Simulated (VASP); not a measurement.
Method: PBE GGA, VASP's PBE PAW potentials (set 64) (plane waves; VASP).

The input files of a VASP run:

### KPOINTS
```
Automatic mesh
0
Gamma
6 4 1
0 0 0
```

File POSCAR:
```
HfO2(110) slab
1
    3.5867219486     0.0000000000     0.0000000000
    0.0000000000     5.0723914574     0.0000000000
    0.0000000000     0.0000000000    29.3244236223
Hf O
8 16
Direct
  0.0000000000   0.0000000000   0.2933958182
  0.5000000000   0.5000000000   0.3407245873
  0.0000000000   0.0000000000   0.4096882679
  0.5000000000   0.5000000000   0.4691486532
  0.0000000000   0.0000000000   0.5308513468
  0.5000000000   0.5000000000   0.5903117321
  0.0000000000   0.0000000000   0.6592754127
  0.5000000000   0.5000000000   0.7066041818
  0.5000000000   0.2395782473   0.2847412176
  0.0000000000   0.2511438254   0.3474644835
  0.0000000000   0.7488561746   0.3474644835
  0.5000000000   0.7604217527   0.2847412176
  0.5000000000   0.2498367230   0.4079727322
  0.0000000000   0.2497260529   0.4693804273
  0.0000000000   0.7502739471   0.4693804273
  0.5000000000   0.7501632770   0.4079727322
  0.5000000000   0.2502739471   0.5306195727
  0.0000000000   0.2501632770   0.5920272678
  0.0000000000   0.7498367230   0.5920272678
  0.5000000000   0.7497260529   0.5306195727
  0.5000000000   0.2488561746   0.6525355165
  0.0000000000   0.2604217527   0.7152587824
  0.0000000000   0.7395782473   0.7152587824
  0.5000000000   0.7511438254   0.6525355165
```

INCAR:
```
SYSTEM = HfO2(110) slab
PREC = Normal
ENCUT = 450
EDIFF = 1E-6
NELM = 100
ALGO = Normal
LREAL = Auto
LASPH = .TRUE.
ISMEAR = 0
SIGMA = 0.05
GGA = PE
LMAXMIX = 6
LWAVE = .FALSE.
LCHARG = .FALSE.
NELMIN = 4
LDIPOL = .TRUE.
IDIPOL = 3
DIPOL = 0.5 0.5 0.5
LVHAR = .TRUE.
LORBIT = 11
```

POTCAR, in this order: Hf_pv O (PBE.64 set). Program: vasp_std. Read from the step before: WAVECAR.

Output of the run:

### OUTCAR
```
 ion  position               nearest neighbor table
   1  0.000  0.000  0.293-  10 2.03  11 2.03   9 2.18  12 2.18   9 2.18  12 2.18   2 3.40   2 3.40
                             2 3.40   2 3.40   3 3.41
   2  0.500  0.500  0.341-   9 2.11  12 2.11  11 2.20  10 2.20  10 2.20  11 2.20  13 2.34  16 2.34
                             1 3.40   1 3.40   1 3.40   1 3.40   3 3.71   3 3.71   3 3.71   3 3.71
   3  0.000  0.000  0.410-  14 2.16  15 2.16  13 2.20  16 2.20  13 2.20  16 2.20  10 2.23  11 2.23
                             1 3.41   5 3.55   4 3.56   4 3.56   4 3.56   4 3.56   2 3.71   2 3.71
   4  0.500  0.500  0.469-  14 2.20  15 2.20  14 2.20  15 2.20  13 2.20  16 2.20  17 2.20  20 2.20
                             6 3.55   3 3.56   3 3.56   3 3.56   3 3.56   5 3.59   5 3.59   5 3.59
   5  0.000  0.000  0.531-  17 2.20  20 2.20  17 2.20  20 2.20  19 2.20  18 2.20  14 2.20  15 2.20
                             3 3.55   6 3.56   6 3.56   6 3.56   6 3.56   4 3.59   4 3.59   4 3.59
   6  0.500  0.500  0.590-  17 2.16  20 2.16  19 2.20  18 2.20  18 2.20  19 2.20  21 2.23  24 2.23
                             8 3.41   4 3.55   5 3.56   5 3.56   5 3.56   5 3.56   7 3.71   7 3.71
   7  0.000  0.000  0.659-  22 2.11  23 2.11  21 2.20  24 2.20  21 2.20  24 2.20  18 2.34  19 2.34
                             8 3.40   8 3.40   8 3.40   8 3.40   6 3.71   6 3.71   6 3.71   6 3.71
   8  0.500  0.500  0.707-  21 2.03  24 2.03  23 2.18  22 2.18  22 2.18  23 2.18   7 3.40   7 3.40
                             7 3.40   7 3.40   6 3.41
   9  0.500  0.240  0.285-   2 2.11   1 2.18   1 2.18
  10  0.000  0.251  0.347-   1 2.03   2 2.20   2 2.20   3 2.23
  11  0.000  0.749  0.347-   1 2.03   2 2.20   2 2.20   3 2.23
  12  0.500  0.760  0.285-   2 2.11   1 2.18   1 2.18
  13  0.500  0.250  0.408-   3 2.20   3 2.20   4 2.20   2 2.34
  14  0.000  0.250  0.469-   3 2.16   4 2.20   4 2.20   5 2.20
  15  0.000  0.750  0.469-   3 2.16   4 2.20   4 2.20   5 2.20
  16  0.500  0.750  0.408-   3 2.20   3 2.20   4 2.20   2 2.34
  17  0.500  0.250  0.531-   6 2.16   5 2.20   5 2.20   4 2.20
  18  0.000  0.250  0.592-   6 2.20   6 2.20   5 2.20   7 2.34
  19  0.000  0.750  0.592-   6 2.20   6 2.20   5 2.20   7 2.34
  20  0.500  0.750  0.531-   6 2.16   5 2.20   5 2.20   4 2.20
  21  0.500  0.249  0.653-   8 2.03   7 2.20   7 2.20   6 2.23
  22  0.000  0.260  0.715-   7 2.11   8 2.18   8 2.18
  23  0.000  0.740  0.715-   7 2.11   8 2.18   8 2.18
  24  0.500  0.751  0.653-   8 2.03   7 2.20   7 2.20   6 2.23
  LATTYP: Found a simple orthorhombic cell.
 ALAT       =     3.5867219486
 B/A-ratio  =     1.4142137389
 C/A-ratio  =     8.1758285260
 Subroutine PRICEL returns:
 Original cell was already a primitive cell.
 Subroutine GETGRP returns: Found  8 space group operations
The static configuration has the point symmetry C_2v.
 The point group associated with its full space group is D_2h.
The dynamic configuration has the point symmetry C_2v.
 Subroutine INISYM returns: Found  8 space group operations
 Subroutine IBZKPT returns following result:
 Found     12 irreducible k-points:

 Following reciprocal coordinates:
            Coordinates               Weight
  0.000000  0.000000  0.000000      1.000000
  0.166667  0.000000  0.000000      2.000000
  0.333333  0.000000  0.000000      2.000000
  0.500000  0.000000  0.000000      1.000000
  0.000000  0.250000  0.000000      2.000000
  0.166667  0.250000  0.000000      4.000000
  0.333333  0.250000  0.000000      4.000000
  0.500000  0.250000  0.000000      2.000000
  0.000000  0.500000  0.000000      1.000000
  0.166667  0.500000  0.000000      2.000000
  0.333333  0.500000  0.000000      2.000000
  0.500000  0.500000  0.000000      1.000000
   k-points           NKPTS =     12   k-points in BZ     NKDIM =     12   number of bands    NBANDS=    105
   number of dos      NEDOS =    301   number of ions     NIONS =     24
   total plane-waves  NPLWV =  89600
   dimension x,y,z NGX =    20 NGY =   28 NGZ =  160
   dimension x,y,z NGXF=    40 NGYF=   56 NGZF=  320
   ions per type =               8  16
   PREC   = normal    normal or accurate (medium, high low for compatibility)
   ISTART =      1    job   : 0-new  1-cont  2-samecut
   ICHARG =      0    charge: 1-file 2-atom 10-const
   ISPIN  =      1    spin polarized calculation?
   LNONCOLLINEAR =      F non collinear calculations
   LSORBIT =      F    spin-orbit coupling
   INIWAV =      1    electr: 0-lowe 1-rand  2-diag
   ENCUT  =  450.0 eV  33.07 Ry    5.75 a.u.   6.20  8.77 50.72*2*pi/ulx,y,z
...
```

**OSZICAR**
```
       N       E                     dE             d eps       ncg     rms          rms(c)
DAV:   1    -0.238973521823E+03   -0.23897E+03   -0.41639E-06  2300   0.106E-02    0.254E-03
DAV:   2    -0.238973521678E+03    0.14522E-06   -0.71101E-07  1790   0.456E-03    0.249E-03
DAV:   3    -0.238973521641E+03    0.36598E-07   -0.19255E-07  1784   0.207E-03    0.224E-03
DAV:   4    -0.238973521616E+03    0.25742E-07   -0.83813E-08  1653   0.186E-03
   1 F= -.23897352E+03 E0= -.23897352E+03  d E =-.117694E-15
```

OUTCAR:
```
------------------------ aborting loop because EDIFF is reached ----------------------------------------
  FORCE on cell =-STRESS in cart. coord.  units (eV):
  Direction    XX          YY          ZZ          XY          YZ          ZX
  --------------------------------------------------------------------------------------
  Total      -16.5422199      2.6562742     -2.9790130      0.0000000      0.0000000      0.0000000
  in kB      -49.6780356      7.9770724     -8.9462911      0.0000000      0.0000000      0.0000000
  external PRESSURE =     -16.8824181 kB  Pullay stress =       0.0000000 kB
  volume of cell :      533.51
      direct lattice vectors                 reciprocal lattice vectors
     3.586721949  0.000000000  0.000000000     0.278806112  0.000000000  0.000000000
     0.000000000  5.072391457  0.000000000     0.000000000  0.197145668  0.000000000
     0.000000000  0.000000000 29.324423622     0.000000000  0.000000000  0.034101267
 POSITION                                       TOTAL-FORCE (eV/Angst)
 -----------------------------------------------------------------------------------
      0.00000      0.00000      8.60366         0.000000      0.000000      0.320626
      1.79336      2.53620      9.99155         0.000000      0.000000      0.252795
      0.00000      0.00000     12.01387         0.000000      0.000000      0.752531
      1.79336      2.53620     13.75751         0.000000      0.000000     -0.708763
      0.00000      0.00000     15.56691         0.000000      0.000000      0.708763
      1.79336      2.53620     17.31055         0.000000      0.000000     -0.752531
      0.00000      0.00000     19.33287         0.000000      0.000000     -0.252795
      1.79336      2.53620     20.72076         0.000000      0.000000     -0.320626
      1.79336      1.21523      8.34987         0.000000      0.062853     -0.017955
      0.00000      1.27390     10.18920         0.000000      0.098270     -0.430201
      0.00000      3.79849     10.18920         0.000000     -0.098270     -0.430201
      1.79336      3.85716      8.34987         0.000000     -0.062853     -0.017955
      1.79336      1.26727     11.96357        -0.000000     -0.023670     -0.069544
      0.00000      1.26671     13.76431         0.000000      0.014384      0.116708
      0.00000      3.80568     13.76431         0.000000     -0.014384      0.116708
      1.79336      3.80512     11.96357         0.000000      0.023670     -0.069544
      1.79336      1.26949     15.56011         0.000000     -0.014384     -0.116708
      0.00000      1.26893     17.36086         0.000000      0.023670      0.069544
      0.00000      3.80347     17.36086        -0.000000     -0.023670      0.069544
      1.79336      3.80290     15.56011        -0.000000      0.014384     -0.116708
      1.79336      1.26230     19.13523         0.000000     -0.098270      0.430201
      0.00000      1.32096     20.97455         0.000000     -0.062853      0.017955
      0.00000      3.75143     20.97455         0.000000      0.062853      0.017955
      1.79336      3.81010     19.13523         0.000000      0.098270      0.430201
 -----------------------------------------------------------------------------------
    total drift:                                0.000000      0.000000      0.000000
  FREE ENERGIE OF THE ION-ELECTRON SYSTEM (eV)
  ---------------------------------------------------
  free  energy   TOTEN  =      -238.9735216156 eV

  energy  without entropy=     -238.9735216156  energy(sigma->0) =     -238.97352162

 total charge

# of ion       s       p       d       tot
------------------------------------------
    1        0.313   6.534   1.492   8.339
    2        0.292   6.554   1.382   8.228
    3        0.293   6.573   1.371   8.238
    4        0.292   6.567   1.357   8.215
    5        0.292   6.567   1.357   8.215
    6        0.293   6.573   1.371   8.238
    7        0.292   6.554   1.382   8.228
    8        0.313   6.534   1.492   8.339
    9        1.571   3.492   0.000   5.062
   10        1.575   3.568   0.000   5.143
   11        1.575   3.568   0.000   5.143
   12        1.571   3.492   0.000   5.062
   13        1.570   3.535   0.000   5.105
   14        1.571   3.559   0.000   5.130
   15        1.571   3.559   0.000   5.130
   16        1.570   3.535   0.000   5.105
   17        1.571   3.559   0.000   5.130
   18        1.570   3.535   0.000   5.105
   19        1.570   3.535   0.000   5.105
   20        1.571   3.559   0.000   5.130
   21        1.575   3.568   0.000   5.143
   22        1.571   3.492   0.000   5.062
   23        1.571   3.492   0.000   5.062
   24        1.575   3.568   0.000   5.143
--------------------------------------------------
tot         27.527 109.072  11.202 147.802
```
(Selected blocks of OUTCAR.)

This is a single-point run, converged electronically, at a geometry that is not fully relaxed: forces reach 0.75 eV/Å, so the energy is not that of the relaxed slab.  At this cut-off the stress carries a Pulay error, which pulls relaxed volumes low.

The cell is a thin slab with vacuum, built from HfO2 (fluorite, the high-temperature cubic form, which is unstable at 0 K; the monoclinic form is the stable one): (110) face.
